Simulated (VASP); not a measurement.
Computed with PBEsol GGA, VASP's PBE PAW potentials (set 64) (plane waves; VASP).

The input files of a VASP run:

**INCAR**
```
# general
SYSTEM  = Ga4AsSb3
PREC    = Accurate
ENCUT   = 400   # plane-wave cut-off (eV)
LREAL   = .FALSE.   # projection in real space or not
LASPH   = .TRUE.   # aspherical one-centre terms
ICHARG  = 11   # fixed density

# electronic loop
EDIFF   = 1E-7
NELM    = 100   # most electronic steps
ALGO    = Normal
LMAXMIX = 4

# smearing
ISMEAR  = 0   # Gaussian
SIGMA   = 0.05   # width (eV)

# functional
GGA     = PS   # PBEsol

# output
LWAVE   = .FALSE.
LCHARG  = .FALSE.
LORBIT  = 11   # lm-projected
```

### POSCAR
```
Ga4AsSb3
1
   -0.0000000000     3.0012160347     3.0012160347
    3.0012160347    -0.0000000000     3.0012160347
   12.0011010035    12.0011010035     0.0037631349
Ga Sb As
4 3 1
Direct
  0.0142891151   0.0142891151   0.9892831637
  0.0053295330   0.0053295330   0.2460028503
  0.9956254663   0.9956254663   0.5032809003
  0.9854561341   0.9854561341   0.7609078994
  0.2589580167   0.2589580167   0.0557814874
  0.2496465644   0.2496465644   0.3127650767
  0.2405588906   0.2405588906   0.5695808320
  0.2501362798   0.2501362798   0.8123977901
```

File KPOINTS:
```
k-points along high-symmetry lines
12
Line-mode
Reciprocal
  0.000000   0.000000   0.000000 ! GAMMA
  0.000000   0.000000  -0.500000 ! T

  0.000000   0.000000  -0.500000 ! T
 -0.328125   0.328125  -0.500000 ! H_2

 -0.343750   0.328125  -0.187500 ! H_0
  0.000000   0.500000   0.500000 ! L

  0.000000   0.500000   0.500000 ! L
  0.000000   0.000000   0.000000 ! GAMMA

  0.000000   0.000000   0.000000 ! GAMMA
 -0.335937   0.335938   0.000000 ! S_0

 -0.335937   0.328125  -0.343750 ! S_2
 -0.500000   0.000000  -1.000000 ! F

 -0.500000   0.000000  -1.000000 ! F
  0.000000   0.000000   0.000000 ! GAMMA
```

POTCAR, in this order: Ga_d Sb As (PBE.64 set). Program: vasp_std. Read from the step before: CHGCAR.

The resulting files:

### OUTCAR
```
 ion  position               nearest neighbor table
   1  0.014  0.014  0.989-   8 2.45   5 2.62   5 2.62   5 2.62
   2  0.005  0.005  0.246-   6 2.62   6 2.62   6 2.62   5 2.64
   3  0.996  0.996  0.503-   7 2.62   7 2.62   7 2.62   6 2.64
   4  0.985  0.985  0.761-   8 2.55   8 2.55   8 2.55   7 2.65
   5  0.259  0.259  0.056-   1 2.62   1 2.62   1 2.62   2 2.64
   6  0.250  0.250  0.313-   2 2.62   2 2.62   2 2.62   3 2.64
   7  0.241  0.241  0.570-   3 2.62   3 2.62   3 2.62   4 2.65
   8  0.250  0.250  0.812-   1 2.45   4 2.55   4 2.55   4 2.55
  LATTYP: Found a trigonal (rhomboedric) cell.
 ALAT       =    14.0705326086
 COS(alpha) =     0.9545039762
 Subroutine PRICEL returns:
 Original cell was already a primitive cell.
 Subroutine GETGRP returns: Found  6 space group operations
The static configuration has the point symmetry C_3v.
The dynamic configuration has the point symmetry C_3v.
 Subroutine INISYM returns: Found  6 space group operations
   k-points           NKPTS =     84   k-points in BZ     NKDIM =     84   number of bands    NBANDS=     43
   number of dos      NEDOS =    301   number of ions     NIONS =      8
   total plane-waves  NPLWV =  87808
   dimension x,y,z NGX =    28 NGY =   28 NGZ =  112
   dimension x,y,z NGXF=    56 NGYF=   56 NGZF=  224
   ions per type =               4   3   1
   PREC   = accura    normal or accurate (medium, high low for compatibility)
...
```

OSZICAR:
```
       N       E                     dE             d eps       ncg     rms          rms(c)
DAV:   1     0.534135262455E+03    0.53414E+03   -0.28270E+04  7418   0.188E+03
DAV:   2     0.510555232722E+02   -0.48308E+03   -0.47285E+03  7942   0.479E+02
DAV:   3    -0.226596638294E+02   -0.73715E+02   -0.71424E+02  8429   0.147E+02
DAV:   4    -0.269576724397E+02   -0.42980E+01   -0.42179E+01  8863   0.360E+01
DAV:   5    -0.270813889498E+02   -0.12372E+00   -0.12326E+00  9478   0.599E+00
DAV:   6    -0.270866709612E+02   -0.52820E-02   -0.52781E-02 10617   0.116E+00
DAV:   7    -0.270867272950E+02   -0.56334E-04   -0.56317E-04  9589   0.132E-01
DAV:   8    -0.270867290574E+02   -0.17623E-05   -0.17626E-05 10544   0.224E-02
DAV:   9    -0.270867290797E+02   -0.22390E-07   -0.21901E-07  6375   0.238E-03
   1 F= -.27086729E+02 E0= -.27083639E+02  d E =-.617966E-02
```

### OUTCAR
```
 val. band max:        4.6384457920   @ k =  -0.0455   0.0000  -0.0909

 cond. band min:       4.6473049942   @ k =   0.0000   0.0455   0.0455



 k-point     1 :       0.0000    0.0000    0.0000
  band No.  band energies     occupation
      1     -10.5785      2.00000
      2     -10.5407      2.00000
      3     -10.5407      2.00000
      4     -10.4974      2.00000
      5     -10.4974      2.00000
      6     -10.3720      2.00000
      7     -10.3576      2.00000
      8     -10.3478      2.00000
      9     -10.3478      2.00000
     10     -10.3407      2.00000
     11     -10.3383      2.00000
     12     -10.3383      2.00000
     13     -10.3074      2.00000
     14     -10.3074      2.00000
     15     -10.2990      2.00000
     16     -10.2990      2.00000
     17     -10.2895      2.00000
     18     -10.2895      2.00000
     19     -10.2539      2.00000
     20     -10.2539      2.00000
     21      -7.5438      2.00000
     22      -6.6802      2.00000
     23      -6.3821      2.00000
     24      -5.5018      2.00000
     25      -1.9154      2.00000
     26       0.3881      2.00000
     27       0.5260      2.00000
     28       3.0849      2.00000
     29       3.0849      2.00000
     30       3.8553      2.00000
     31       3.8553      2.00000
     32       4.0104      2.00000
     33       4.1002      2.00000
     34       4.1002      2.00000
     35       4.5241      1.99939
     36       4.6991      0.12792
     37       4.6991      0.12784
     38       5.2640      0.00000
     39       5.5932      0.00000
     40       5.8201      0.00000
     41       7.5244      0.00000
     42       7.5244      0.00000
     43       7.5488      0.00000

 k-point     2 :       0.0000    0.0000   -0.0455
  band No.  band energies     occupation
      1     -10.5785      2.00000
      2     -10.5407      2.00000
      3     -10.5407      2.00000
      4     -10.4974      2.00000
      5     -10.4974      2.00000
      6     -10.3720      2.00000
...
```

The density is held fixed in this step, so its total energy and stress have no physical meaning. The lines "val. band max" and "cond. band min" only give the levels next to the Fermi level and don't mark a gap: the 72 electrons would fill 36 bands, but bands 36 and 37 touch at Γ, so PBEsol gives no gap here. Semilocal functionals like this one underestimate the gaps of semiconductors. Unless said otherwise, spin-orbit coupling is left out, though it shifts the bands of the heavy elements here.

The structure was generated: Ga4AsSb3 was put into an ordered model structure (R3m), which need not be its known phase. It was relaxed first.
